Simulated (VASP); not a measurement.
Here is the system:

```yaml
crystal:
  lattice:
    - [0.00000, 2.41955, 2.41955]
    - [2.41955, 0.00000, 2.41955]
    - [2.41955, 2.41955, 0.00000]
  atoms:
    - { symbol: Ca, position: [0.96900, 0.96900, 0.03100] }
    - { symbol: O, position: [0.50000, 0.50000, 0.50000] }
```

All values below come from PBE GGA, VASP's PBE PAW potentials (set 64) (plane waves; VASP). Run with 600 eV cut-off, 10×10×10 Γ-centred mesh, Gaussian smearing of 0.050 eV, potentials Ca_sv O.

Problem. Predict the energy per atom (σ→0), largest force.

Solution. 
| Quantity | Value |
|---|---|
| energy per atom (σ→0) | -6.387 eV/atom |
| largest force | 0.01897 Ry/bohr |

Total energies compare only between runs with the same potentials, cut-off and functional.

The compound is CaO in the rock salt structure. This cell was strained or had an atom moved on purpose.
